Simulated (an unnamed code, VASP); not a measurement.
# Cross-check of W2C between VASP and the unnamed code

Wanted: the spread between two codes on one cell, functional and k mesh. The cell is taken from a series of runs on this material, whose earlier steps may have relaxed, scaled, displaced or heated it; both programs get it as it stands.

Method: plane waves, with VASP 6.6.1 beside it; PBE, in the unnamed code.

### Step 1. The starting structure

The cell holds 3 atoms: 1 C and 2 W. Cell: a = 2.874 Å, b = 2.896 Å, c = 28.600 Å, α = 90.0°, β = 90.0°, γ = 119.8°. Vacuum lies along c.

As a file:

```cif
data_structure
_symmetry_space_group_name_H-M 'P 1'
_symmetry_Int_Tables_number 1
_cell_length_a 2.8739
_cell_length_b 2.8955
_cell_length_c 28.6000
_cell_angle_alpha 90.000
_cell_angle_beta 90.000
_cell_angle_gamma 119.754
_cell_volume 206.62
loop_
_atom_site_label
_atom_site_type_symbol
_atom_site_fract_x
_atom_site_fract_y
_atom_site_fract_z
_atom_site_occupancy
C1 C 0.00000 0.00000 0.34965 1
W2 W 0.33134 0.66269 0.39557 1
W3 W 0.66866 0.33731 0.30374 1
```

### Step 2. VASP: zone-centre phonons, PBE

Second derivatives magnify differences that forces hide, and they need a tight electronic threshold.

Lines of VASP's logs that name or quote its potential files are left out.

INCAR

```
SYSTEM = W2C
PREC = Accurate
ENCUT = 600
EDIFF = 1E-08
NELM = 120
ISMEAR = 1
SIGMA = 0.2
LREAL = .FALSE.
ALGO = Normal
GGA = PE
NBANDS = 14
LASPH = .TRUE.
LORBIT = 11
LWAVE = .FALSE.
LCHARG = .FALSE.
ISIF = 2
IBRION = 8
GGA_COMPAT = .FALSE.
NELMDL = -8
KPAR = 2
```

POSCAR

```
W2C
1.0
    2.8739283236      0.0000000000      0.0000000000
   -1.4369641618      2.5137838863      0.0000000000
    0.0000000000      0.0000000000     28.6000000000
C W
1 2
Direct
    0.0000000000      0.0000000000      0.3496503497
    0.3313426820      0.6626853640      0.3955656358
    0.6686573180      0.3373146360      0.3037350636
```

KPOINTS

```
Automatic mesh
0
Gamma
18 18 1
0 0 0
```

Potentials, in the order of the species: C and W (PBE family, release 64).

Command:

```console
$ mpirun -np 2 vasp_std
```

Numbers of over 12 decimals in the logs are rounded to 6 here.

Output:

```text
[banner, memory and clock lines left out]
running    2 mpi-ranks, on    1 nodes
 distrk:  each k-point on    1 cores,    2 groups
 distr:  one band on    1 cores,    1 groups

 POSCAR found type information on POSCAR C W
 POSCAR found :  2 types and       3 ions
 LDA part: xc-table for (Slater+PW92), standard interpolation
 POSCAR, INCAR and KPOINTS ok, starting setup
 FFT: planning ... GRIDC
 FFT: planning ... GRID_SOFT
 FFT: planning ... GRID
 WAVECAR not read
 entering main loop
       N       E                     dE             d eps       ncg     rms          rms(c)
DAV:   1     0.105330522286E+03    0.10533E+03   -0.55955E+03  2548   0.918E+02
DAV:   2    -0.231479816726E+02   -0.12848E+03   -0.12192E+03  4504   0.179E+02
DAV:   3    -0.363051045412E+02   -0.13157E+02   -0.12702E+02  3580   0.674E+01
DAV:   4    -0.367605969664E+02   -0.45549E+00   -0.44863E+00  3754   0.147E+01
DAV:   5    -0.367733387700E+02   -0.12742E-01   -0.12721E-01  3562   0.209E+00
DAV:   6    -0.367739572242E+02   -0.61845E-03   -0.61834E-03  4050   0.398E-01
DAV:   7    -0.367739647985E+02   -0.75743E-05   -0.75746E-05  3650   0.398E-02
DAV:   8    -0.367739649495E+02   -0.15103E-06   -0.15098E-06  4046   0.437E-03    0.364E+01
DAV:   9    -0.324446693795E+02    0.43293E+01   -0.19621E+01  3296   0.265E+01    0.129E+01
DAV:  10    -0.321804158941E+02    0.26425E+00   -0.19141E+00  2780   0.994E+00    0.653E+00
DAV:  11    -0.321363435517E+02    0.44072E-01   -0.22820E-01  3526   0.357E+00    0.798E-01
DAV:  12    -0.321279846496E+02    0.83589E-02   -0.32898E-02  3526   0.108E+00    0.260E-01
DAV:  13    -0.321270194179E+02    0.96523E-03   -0.48970E-03  3532   0.482E-01    0.942E-02
DAV:  14    -0.321269256707E+02    0.93747E-04   -0.18102E-04  3774   0.110E-01    0.594E-02
[...]
DAV:  21    -0.321272014046E+02   -0.11617E-04   -0.86696E-07  3334   0.265E-03    0.796E-04
DAV:  22    -0.321272085453E+02   -0.71407E-05   -0.22395E-07  3078   0.112E-03    0.649E-04
DAV:  23    -0.321272117685E+02   -0.32232E-05   -0.88003E-08  2914   0.771E-04    0.140E-04
DAV:  24    -0.321272133187E+02   -0.15502E-05   -0.47438E-08  2898   0.574E-04    0.120E-04
DAV:  25    -0.321272134462E+02   -0.12752E-06   -0.17438E-09  2660   0.177E-04    0.711E-05
DAV:  26    -0.321272136072E+02   -0.16101E-06   -0.30112E-09  2388   0.145E-04    0.116E-05
DAV:  27    -0.321272136470E+02   -0.39820E-07   -0.88262E-10  2374   0.845E-05    0.257E-05
DAV:  28    -0.321272136529E+02   -0.58403E-08   -0.11256E-10  2240   0.398E-05
   1 F= -.32127214E+02 E0= -.32127563E+02  d E =0.104677E-02
 Linear response reoptimize wavefunctions to high precision
DAV:   1    -0.321272136562E+02   -0.33403E-08   -0.54910E-11  2366   0.270E-05
DAV:   2    -0.321272136562E+02   -0.72760E-11    0.12320E-11  2102   0.152E-05
 Linear response DOF=           6
 Linear response progress:
  Degree of freedom:   1/  6
       N       E                     dE             d eps       ncg     rms          rms(c)
RMM:   1    -0.119417101692E+00   -0.11942E+00    0.69676E-02  6248   0.204E+00
RMM:   2    -0.117781442266E+00    0.16357E-02   -0.45157E-03  4102   0.531E-01    0.261E-01
RMM:   3    -0.118076320218E+00   -0.29488E-03   -0.85661E-04  4016   0.180E-01    0.140E-01
RMM:   4    -0.119154276247E+00   -0.10780E-02   -0.76961E-04  3919   0.157E-01    0.233E-02
RMM:   5    -0.118988633357E+00    0.16564E-03   -0.36750E-05  4193   0.410E-02    0.226E-03
RMM:   6    -0.119010755085E+00   -0.22122E-04   -0.26574E-06  4533   0.818E-03    0.120E-03
RMM:   7    -0.118996281148E+00    0.14474E-04   -0.16883E-07  4213   0.293E-03    0.415E-04
RMM:   8    -0.119002081967E+00   -0.58008E-05   -0.19810E-08  4327   0.107E-03    0.121E-04
RMM:   9    -0.119001098156E+00    0.98381E-06    0.98903E-11  4527   0.330E-04    0.142E-05
RMM:  10    -0.119001074712E+00    0.23444E-07   -0.62494E-09  4800   0.829E-05    0.662E-06
RMM:  11    -0.119001074357E+00    0.35535E-09   -0.18867E-09  4573   0.275E-05    0.313E-06
 first order change of Fermi-energy   0.90747E-03
 force on displaced ion       1 direction 1 : -15.058   0.000   0.000
 Linear response progress:
  Degree of freedom:   2/  6
       N       E                     dE             d eps       ncg     rms          rms(c)
RMM:   1    -0.119499803470E+00   -0.11950E+00    0.72850E-02  6251   0.205E+00
RMM:   2    -0.117930921492E+00    0.15689E-02   -0.47365E-03  4098   0.542E-01    0.264E-01
RMM:   3    -0.118210078601E+00   -0.27916E-03   -0.91160E-04  4006   0.184E-01    0.142E-01
RMM:   4    -0.119288458051E+00   -0.10784E-02   -0.81308E-04  3929   0.159E-01    0.244E-02
RMM:   5    -0.119206915186E+00    0.81543E-04   -0.47981E-05  4306   0.418E-02    0.211E-02
RMM:   6    -0.119118291801E+00    0.88623E-04   -0.14316E-05  4208   0.198E-02    0.209E-03
RMM:   7    -0.119131822197E+00   -0.13530E-04   -0.71086E-07  4347   0.442E-03    0.913E-04
RMM:   8    -0.119125876392E+00    0.59458E-05   -0.58973E-08  4409   0.135E-03    0.180E-04
RMM:   9    -0.119126699378E+00   -0.82299E-06   -0.32594E-08  4553   0.378E-04    0.810E-05
RMM:  10    -0.119126560062E+00    0.13932E-06    0.16809E-09  4600   0.124E-04    0.207E-05
RMM:  11    -0.119126717723E+00   -0.15766E-06    0.51012E-09  4663   0.448E-05    0.886E-06
RMM:  12    -0.119126702161E+00    0.15562E-07   -0.10107E-08  4686   0.179E-05    0.311E-06
[...]
RMM:  14    -0.119126727349E+00   -0.12027E-08   -0.53710E-09  4003   0.545E-06    0.411E-07
 first order change of Fermi-energy   0.24508E-02
 force on displaced ion       1 direction 2 :  -0.000 -15.207   0.083
 Linear response progress:
  Degree of freedom:   3/  6
       N       E                     dE             d eps       ncg     rms          rms(c)
RMM:   1    -0.141997095368E+00   -0.14200E+00    0.18770E-01  6177   0.223E+00
RMM:   2    -0.145746684106E+00   -0.37496E-02   -0.51264E-03  4137   0.565E-01    0.603E-01
RMM:   3    -0.146607200623E+00   -0.86052E-03   -0.31417E-03  4179   0.313E-01    0.457E-01
RMM:   4    -0.149485387436E+00   -0.28782E-02   -0.55711E-03  4860   0.325E-01    0.268E-01
RMM:   5    -0.146492344203E+00    0.29930E-02   -0.22834E-03  4215   0.238E-01    0.255E-02
RMM:   6    -0.146282121145E+00    0.21022E-03   -0.10150E-04  4175   0.559E-02    0.116E-02
RMM:   7    -0.146259977416E+00    0.22144E-04   -0.51190E-06  4551   0.117E-02    0.290E-03
RMM:   8    -0.146247983954E+00    0.11993E-04   -0.39376E-07  4420   0.319E-03    0.953E-04
RMM:   9    -0.146245759424E+00    0.22245E-05    0.13571E-07  4476   0.902E-04    0.235E-04
RMM:  10    -0.146246478634E+00   -0.71921E-06   -0.18228E-09  4344   0.415E-04    0.140E-04
RMM:  11    -0.146246434237E+00    0.44397E-07    0.17008E-08  4481   0.324E-04    0.807E-05
RMM:  12    -0.146246356105E+00    0.78132E-07    0.68260E-09  4621   0.201E-04    0.341E-05
RMM:  13    -0.146246317171E+00    0.38934E-07    0.11679E-08  4756   0.128E-04    0.255E-05
RMM:  14    -0.146246394139E+00   -0.76968E-07   -0.12706E-08  4541   0.442E-05    0.767E-06
RMM:  15    -0.146246396829E+00   -0.26894E-08   -0.27028E-08  4706   0.661E-05    0.701E-06
 first order change of Fermi-energy   0.51303E-03
 force on displaced ion       1 direction 3 :   0.000   0.083 -22.290
 Linear response progress:
  Degree of freedom:   4/  6
       N       E                     dE             d eps       ncg     rms          rms(c)
RMM:   1    -0.110488580742E+00   -0.11049E+00   -0.98612E-02  8095   0.195E+00
RMM:   2    -0.108323809065E+00    0.21648E-02   -0.32984E-03  7051   0.366E-01    0.199E-01
RMM:   3    -0.107304326518E+00    0.10195E-02   -0.52497E-04  7393   0.130E-01    0.119E-01
RMM:   4    -0.106737321544E+00    0.56700E-03   -0.58745E-04  7302   0.146E-01    0.189E-02
RMM:   5    -0.106757472748E+00   -0.20151E-04   -0.13047E-05  8168   0.197E-02    0.380E-03
RMM:   6    -0.106758722284E+00   -0.12495E-05   -0.15359E-06  7982   0.580E-03    0.283E-03
RMM:   7    -0.106758351893E+00    0.37039E-06   -0.39261E-07  7782   0.274E-03    0.687E-04
RMM:   8    -0.106756250431E+00    0.21015E-05   -0.33197E-08  7996   0.908E-04    0.161E-04
RMM:   9    -0.106755681329E+00    0.56910E-06   -0.25213E-09  8426   0.267E-04    0.540E-05
RMM:  10    -0.106755590760E+00    0.90569E-07    0.46505E-09  8020   0.107E-04    0.200E-05
RMM:  11    -0.106755606239E+00   -0.15479E-07    0.25584E-10  8494   0.322E-05    0.800E-06
RMM:  12    -0.106755622199E+00   -0.15960E-07   -0.11040E-08  7887   0.178E-05    0.147E-06
RMM:  13    -0.106755626619E+00   -0.44203E-08   -0.14323E-08  8358   0.837E-06    0.679E-07
 first order change of Fermi-energy  -0.11134E-02
 force on displaced ion       2 direction 1 :  -6.786   0.021  -0.001
 Linear response progress:
  Degree of freedom:   5/  6
       N       E                     dE             d eps       ncg     rms          rms(c)
RMM:   1    -0.110546898996E+00   -0.11055E+00   -0.98689E-02  4514   0.194E+00
RMM:   2    -0.108380978841E+00    0.21659E-02   -0.33211E-03  3923   0.368E-01    0.200E-01
RMM:   3    -0.107380602377E+00    0.10004E-02   -0.52273E-04  4096   0.130E-01    0.120E-01
RMM:   4    -0.106827235929E+00    0.55337E-03   -0.57764E-04  4031   0.145E-01    0.190E-02
RMM:   5    -0.106854819896E+00   -0.27584E-04   -0.22054E-05  4511   0.242E-02    0.144E-02
RMM:   6    -0.106847924866E+00    0.68950E-05   -0.73100E-06  4348   0.126E-02    0.240E-03
RMM:   7    -0.106848735279E+00   -0.81041E-06   -0.37568E-07  4377   0.304E-03    0.702E-04
RMM:   8    -0.106846426347E+00    0.23089E-05   -0.29298E-08  4457   0.936E-04    0.166E-04
RMM:   9    -0.106845893213E+00    0.53313E-06   -0.72627E-09  4544   0.297E-04    0.660E-05
RMM:  10    -0.106845744363E+00    0.14885E-06   -0.28844E-09  4521   0.114E-04    0.192E-05
RMM:  11    -0.106845766966E+00   -0.22603E-07   -0.34390E-09  4721   0.388E-05    0.837E-06
RMM:  12    -0.106845795222E+00   -0.28256E-07   -0.17990E-08  4466   0.224E-05    0.303E-06
RMM:  13    -0.106845797837E+00   -0.26150E-08   -0.40004E-08  4638   0.110E-05    0.203E-06
 first order change of Fermi-energy  -0.17034E-01
 force on displaced ion       2 direction 2 :   0.000  -6.741  -0.050
 Linear response progress:
  Degree of freedom:   6/  6
       N       E                     dE             d eps       ncg     rms          rms(c)
RMM:   1    -0.160514915984E+00   -0.16051E+00   -0.10250E-01  4468   0.192E+00
RMM:   2    -0.157360516101E+00    0.31544E-02   -0.40755E-03  4010   0.404E-01    0.518E-01
RMM:   3    -0.157062386887E+00    0.29813E-03   -0.60269E-04  4333   0.136E-01    0.299E-01
RMM:   4    -0.157104268381E+00   -0.41881E-04   -0.28973E-04  4166   0.118E-01    0.815E-02
RMM:   5    -0.157158777178E+00   -0.54509E-04   -0.12520E-04  4248   0.548E-02    0.382E-02
RMM:   6    -0.157084655803E+00    0.74121E-04   -0.41414E-05  4125   0.316E-02    0.846E-03
RMM:   7    -0.157058696693E+00    0.25959E-04   -0.46764E-06  4349   0.133E-02    0.196E-03
RMM:   8    -0.157058363069E+00    0.33362E-06   -0.28084E-07  4482   0.270E-03    0.111E-03
RMM:   9    -0.157056832664E+00    0.15304E-05   -0.37079E-08  4269   0.112E-03    0.284E-04
RMM:  10    -0.157057093220E+00   -0.26056E-06   -0.11713E-08  4462   0.494E-04    0.128E-04
RMM:  11    -0.157057597539E+00   -0.50432E-06   -0.90500E-09  4473   0.235E-04    0.601E-05
RMM:  12    -0.157058194293E+00   -0.59675E-06   -0.13500E-08  4576   0.135E-04    0.462E-05
RMM:  13    -0.157058810019E+00   -0.61573E-06   -0.33830E-08  4684   0.134E-04    0.202E-05
RMM:  14    -0.157058897570E+00   -0.87551E-07   -0.81435E-08  4672   0.590E-05    0.117E-05
RMM:  15    -0.157058943720E+00   -0.46150E-07   -0.97278E-08  4667   0.319E-05    0.514E-06
RMM:  16    -0.157058947575E+00   -0.38550E-08   -0.33354E-08  4658   0.261E-05    0.417E-06
 first order change of Fermi-energy   0.44638E+00
 force on displaced ion       2 direction 3 :  -0.000  -0.032 -13.442
 Linear response finished
```

OUTCAR, selected parts (step 2):

```text
ion  position               nearest neighbor table
   1  0.000  0.000  0.350-   2 2.12   3 2.12   2 2.12   3 2.12   3 2.12   2 2.12
   2  0.331  0.663  0.396-   1 2.12   1 2.12   1 2.12   3 3.10   3 3.10   3 3.13
   3  0.669  0.337  0.304-   1 2.12   1 2.12   1 2.12   2 3.10   2 3.10   2 3.13

  LATTYP: Found a base centered orthorhombic cell.
 ALAT       =     2.8739283236
 B/A-ratio  =     1.7493713157
 C/A-ratio  =     9.9515355916

 Subroutine GETGRP returns: Found  4 space group operations
 (whereof  2 operations were pure point group operations)

The static configuration has the point symmetry C_1h.
 The point group associated with its full space group is C_2h.

 Found     91 irreducible k-points:

   k-points           NKPTS =     91   k-points in BZ     NKDIM =     91   number of bands    NBANDS=     14

   dimension x,y,z NGX =    24 NGY =   24 NGZ =  240
   dimension x,y,z NGXF=    48 NGYF=   48 NGZF=  480

   ENCUT  =  600.0 eV  44.10 Ry    6.64 a.u.   5.74  5.78 57.12*2*pi/ulx,y,z

   NELECT =      16.0000    total number of electrons

 k-points in reciprocal lattice and weights: Automatic mesh
   0.00000000  0.00000000  0.00000000       0.003
   0.05555556 -0.00000000  0.00000000       0.012
   0.11111111 -0.00000000  0.00000000       0.012
   0.16666667 -0.00000000  0.00000000       0.012
   0.22222222 -0.00000000  0.00000000       0.012
   0.27777778  0.00000000  0.00000000       0.012
   0.33333333 -0.00000000  0.00000000       0.012
   0.38888889 -0.00000000  0.00000000       0.012
   0.44444444 -0.00000000  0.00000000       0.012
[...]
0.11111111  0.44444444  0.00000000       0.006
   0.00000000  0.50000000  0.00000000       0.003

 average (electrostatic) potential at core
       1 -58.2938       2 -48.7127       3 -48.7127

  Total       -0.4723029     -1.1585875     -0.0866195      0.0000000      0.0013217      0.0000000
  in kB       -3.6623621     -8.9839956     -0.6716704      0.0000000      0.0102484      0.0000000
  external PRESSURE =      -4.4393427 kB  Pullay stress =       0.0000000 kB

  energy-cutoff  :      600.00
  volume of cell :      206.62
      direct lattice vectors                 reciprocal lattice vectors
     2.873928324  0.000000000  0.000000000     0.347955790  0.198903336  0.000000000
    -1.436964162  2.513783886  0.000000000     0.000000000  0.397806671  0.000000000
     0.000000000  0.000000000 28.600000000     0.000000000  0.000000000  0.034965035

 POSITION                                       TOTAL-FORCE (eV/Angst)
 -----------------------------------------------------------------------------------
      0.00000      0.00000     10.00000         0.000000      0.000000      0.000000
      0.00000      1.66585     11.31318         0.000000      0.000494     -0.023847
      1.43696      0.84794      8.68682        -0.000000     -0.000494      0.023847
 -----------------------------------------------------------------------------------
    total drift:                                0.000000     -0.000000     -0.000004

 Eigenvectors and eigenvalues of the dynamical matrix
 ----------------------------------------------------

   1 f  =   21.642457 THz   135.983567 2PiTHz  721.914652 cm-1    89.505969 meV
             X         Y         Z           dx          dy          dz
      0.000000  0.000000 10.000000     0.000000   -0.011498    0.983988
      0.000000  1.665848 11.313177    -0.000000    0.001416   -0.125762
      1.436964  0.847936  8.686823    -0.000000    0.001416   -0.125762

   2 f  =   17.875075 THz   112.312411 2PiTHz  596.248336 cm-1    73.925339 meV
             X         Y         Z           dx          dy          dz
      0.000000  0.000000 10.000000     0.000000   -0.984002   -0.011504
      0.000000  1.665848 11.313177    -0.000000    0.125707    0.001393
      1.436964  0.847936  8.686823    -0.000000    0.125707    0.001393

   3 f  =   17.787906 THz   111.764709 2PiTHz  593.340676 cm-1    73.564835 meV
             X         Y         Z           dx          dy          dz
      0.000000  0.000000 10.000000     0.984061    0.000000    0.000000
      0.000000  1.665848 11.313177    -0.125744   -0.000000   -0.000000
      1.436964  0.847936  8.686823    -0.125744   -0.000000   -0.000000

   4 f  =    4.574072 THz    28.739744 2PiTHz  152.574629 cm-1    18.916834 meV
             X         Y         Z           dx          dy          dz
      0.000000  0.000000 10.000000     0.000000    0.000000    0.000000
      0.000000  1.665848 11.313177    -0.000000    0.008815    0.707052
      1.436964  0.847936  8.686823     0.000000   -0.008815   -0.707052

   5 f  =    2.834577 THz    17.810172 2PiTHz   94.551308 cm-1    11.722863 meV
             X         Y         Z           dx          dy          dz
      0.000000  0.000000 10.000000     0.000000    0.000000   -0.000000
      0.000000  1.665848 11.313177     0.707107    0.000000   -0.000000
      1.436964  0.847936  8.686823    -0.707107   -0.000000   -0.000000

   6 f  =    2.796496 THz    17.570904 2PiTHz   93.281075 cm-1    11.565374 meV
             X         Y         Z           dx          dy          dz
      0.000000  0.000000 10.000000     0.000000   -0.000000   -0.000000
      0.000000  1.665848 11.313177     0.000000   -0.707052    0.008815
      1.436964  0.847936  8.686823    -0.000000    0.707052   -0.008815

   7 f/i=    0.000445 THz     0.002799 2PiTHz    0.014859 cm-1     0.001842 meV
             X         Y         Z           dx          dy          dz
      0.000000  0.000000 10.000000     0.177829    0.000000   -0.000000
      0.000000  1.665848 11.313177     0.695836    0.000000   -0.000000
      1.436964  0.847936  8.686823     0.695836    0.000000   -0.000000

   8 f/i=    0.001080 THz     0.006787 2PiTHz    0.036030 cm-1     0.004467 meV
             X         Y         Z           dx          dy          dz
      0.000000  0.000000 10.000000     0.000000   -0.123294    0.128169
      0.000000  1.665848 11.313177     0.000000   -0.482250    0.501618
      1.436964  0.847936  8.686823     0.000000   -0.482250    0.501618

   9 f/i=    0.002555 THz     0.016054 2PiTHz    0.085227 cm-1     0.010567 meV
             X         Y         Z           dx          dy          dz
      0.000000  0.000000 10.000000    -0.000000    0.128091    0.123323
      0.000000  1.665848 11.313177    -0.000000    0.501628    0.482246
      1.436964  0.847936  8.686823    -0.000000    0.501628    0.482246

 ELASTIC MODULI CONTR FROM IONIC RELAXATION (kBar)
 Direction    XX          YY          ZZ          XY          YZ          ZX
 --------------------------------------------------------------------------------
 XX        -532.2674   -326.5021   -429.9815      0.0000     72.0122     -0.0000
 YY        -326.5021   -491.1869   -411.4981     -0.0000    -77.0075      0.0000
 ZZ        -429.9815   -411.4981   -422.3836     -0.0000     -3.3698      0.0000
 XY           0.0000     -0.0000     -0.0000    -42.4689     -0.0000     64.3163
 YZ          72.0122    -77.0075     -3.3698     -0.0000    -60.2227      0.0000
 ZX          -0.0000      0.0000      0.0000     64.3163      0.0000    -97.4026
 --------------------------------------------------------------------------------
```

(Part 1 of 2 ends here.)

[Lines on the potential files, build, host, timing and source positions are cut from VASP's logs without a mark.]

[Logs are printed without paths, hosts, clocks, repeated set-up lines and the standing remarks that a program may print on its own settings, such as how far it seeks lower states.]

[Hosts, paths, dates, database ids (printed as entryN), source tags and the programs' standing remarks are cut or masked in the printed files.]

[VASP runs that did not converge can be left out without a line of their own.]
